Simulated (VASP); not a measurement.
Method: PBE GGA, VASP's PBE PAW potentials (set 64) (plane waves; VASP).

A VASP calculation is set up with these files.

POSCAR:
```
CdI2
1
    2.1735764297    -3.7647451196     0.0000000000
    2.1735764297     3.7647451196     0.0000000000
   -0.0000000000    -0.0000000000     7.5199699490
Cd I
1 2
Direct
  0.0000000000   0.0000000000   0.0000000000
  0.3333330000   0.6666670000   0.2275366211
  0.6666670000   0.3333330000   0.7724633789
```

### INCAR
```
! general
SYSTEM   =  CdI2
PREC     =  Accurate
ENCUT    =  520
LREAL    =  F   ! projection in real space or not
LASPH    =  T

! electronic loop
EDIFF    =  1E-6   ! SCF stop (eV)
NELM     =  100   ! most electronic steps
ALGO     =  Normal   ! blocked Davidson
LMAXMIX  =  4

! smearing
ISMEAR   =  0   ! Gaussian
SIGMA    =  0.05   ! width (eV)

! functional
GGA      =  PE   ! PBE

! ions
IBRION   =  2   ! conjugate gradients
NSW      =  60
ISIF     =  3   ! ions, shape and volume
EDIFFG   =  -0.02   ! ionic stop

! output
LWAVE    =  F
LCHARG   =  F
```

### KPOINTS
```
kpoints
0
G
5 5 3
```

POTCAR, in this order: Cd I (PBE.64 set). Program: vasp_std.

Output

OSZICAR:
```
       N       E                     dE             d eps       ncg     rms          rms(c)
DAV:   1     0.160792904308E+03    0.16079E+03   -0.11218E+04   408   0.127E+03
DAV:   2     0.341866484427E+01   -0.15737E+03   -0.15466E+03   521   0.270E+02
DAV:   3    -0.574170490145E+01   -0.91604E+01   -0.91448E+01   456   0.683E+01
DAV:   4    -0.590841142226E+01   -0.16671E+00   -0.16669E+00   655   0.852E+00
DAV:   5    -0.590898005640E+01   -0.56863E-03   -0.56862E-03   520   0.497E-01    0.585E+00
DAV:   6    -0.557367177272E+01    0.33531E+00   -0.72241E-01   428   0.865E+00    0.499E+00
DAV:   7    -0.554455912587E+01    0.29113E-01   -0.22692E-01   494   0.309E+00    0.215E+00
DAV:   8    -0.554441414569E+01    0.14498E-03   -0.27136E-02   464   0.196E+00    0.393E-01
DAV:   9    -0.554432883192E+01    0.85314E-04   -0.30242E-03   507   0.619E-01    0.116E-01
DAV:  10    -0.554434859871E+01   -0.19767E-04   -0.38300E-04   450   0.206E-01    0.360E-02
DAV:  11    -0.554436603276E+01   -0.17434E-04   -0.41810E-05   530   0.561E-02    0.166E-02
DAV:  12    -0.554436651274E+01   -0.47998E-06   -0.20722E-06   481   0.128E-02
   1 F= -.55443665E+01 E0= -.55443665E+01  d E =-.554437E+01
       N       E                     dE             d eps       ncg     rms          rms(c)
DAV:   1    -0.554492854519E+01   -0.56251E-03   -0.19689E-02   443   0.106E+00    0.121E-01
DAV:   2    -0.554463782902E+01    0.29072E-03   -0.53195E-04   456   0.270E-01    0.584E-02
DAV:   3    -0.554454625686E+01    0.91572E-04   -0.11919E-04   468   0.840E-02    0.360E-02
DAV:   4    -0.554452225998E+01    0.23997E-04   -0.40456E-05   490   0.484E-02    0.828E-03
DAV:   5    -0.554452212642E+01    0.13356E-06   -0.32868E-06   437   0.169E-02
   2 F= -.55445221E+01 E0= -.55445221E+01  d E =-.155614E-03
       N       E                     dE             d eps       ncg     rms          rms(c)
DAV:   1    -0.554630593439E+01   -0.17837E-02   -0.80320E-02   441   0.213E+00    0.245E-01
DAV:   2    -0.554511174529E+01    0.11942E-02   -0.21427E-03   454   0.537E-01    0.118E-01
DAV:   3    -0.554473463217E+01    0.37711E-03   -0.49219E-04   469   0.169E-01    0.717E-02
DAV:   4    -0.554464181096E+01    0.92821E-04   -0.16604E-04   480   0.972E-02    0.169E-02
DAV:   5    -0.554464230486E+01   -0.49390E-06   -0.13799E-05   451   0.338E-02    0.898E-03
DAV:   6    -0.554464314496E+01   -0.84010E-06   -0.11570E-06   320   0.904E-03
   3 F= -.55446431E+01 E0= -.55446431E+01  d E =-.276632E-03
       N       E                     dE             d eps       ncg     rms          rms(c)
DAV:   1    -0.554534498313E+01   -0.70268E-03   -0.30889E-02   408   0.137E+00    0.169E-01
DAV:   2    -0.554486262311E+01    0.48236E-03   -0.12680E-03   427   0.376E-01    0.764E-02
DAV:   3    -0.554474451867E+01    0.11810E-03   -0.17430E-04   487   0.101E-01    0.490E-02
DAV:   4    -0.554471879308E+01    0.25726E-04   -0.44457E-05   430   0.494E-02    0.152E-02
DAV:   5    -0.554471909073E+01   -0.29765E-06   -0.54405E-06   468   0.201E-02
   4 F= -.55447191E+01 E0= -.55447191E+01  d E =-.759458E-04
```

**OUTCAR**
```
------------------------ aborting loop because EDIFF is reached ----------------------------------------
  FORCE on cell =-STRESS in cart. coord.  units (eV):
  Direction    XX          YY          ZZ          XY          YZ          ZX
  --------------------------------------------------------------------------------------
  Total        0.0209139      0.0209139      0.0223750      0.0000000     -0.0000000      0.0000000
  in kB        0.2720169      0.2720170      0.2910213      0.0000000     -0.0000000      0.0000000
  external PRESSURE =       0.2783517 kB  Pullay stress =       0.0000000 kB
  volume of cell :      123.18
      direct lattice vectors                 reciprocal lattice vectors
     2.168391308 -3.755764223 -0.000000000     0.230585687 -0.133128698  0.000000000
     2.168391308  3.755764223  0.000000000     0.230585687  0.133128698 -0.000000000
     0.000000000  0.000000000  7.562810149     0.000000000 -0.000000000  0.132225982
  FREE ENERGIE OF THE ION-ELECTRON SYSTEM (eV)
  ---------------------------------------------------
  free  energy   TOTEN  =        -5.5447190907 eV

  energy  without entropy=       -5.5447190907  energy(sigma->0) =       -5.54471909

 reached required accuracy - stopping structural energy minimisation
```
(Selected blocks of OUTCAR.)

CONTCAR:
```
CdI2
   1.00000000000000
     2.1683913081512838   -3.7557642234233759   -0.0000000000000000
     2.1683913081512838    3.7557642234233759    0.0000000000000000
     0.0000000000000000    0.0000000000000000    7.5628101493361557
  Cd              I
     1     2
Direct
     1.0000000000000000    0.0000000000000000    0.0000000000000000
     0.3333330000000032    0.6666669999999968    0.2275839458984100
     0.6666669999999968    0.3333330000000032    0.7724160541015899
```

Without a dispersion term in the relaxation, distances and binding between the weakly bound layers, chains or molecules are unreliable, and so is what depends on them.

The compound is CdI2 in the 1T layered structure. This run relaxes it. Symmetry was kept, so distortions that lower it aren't found. The start is the result of an earlier pass.
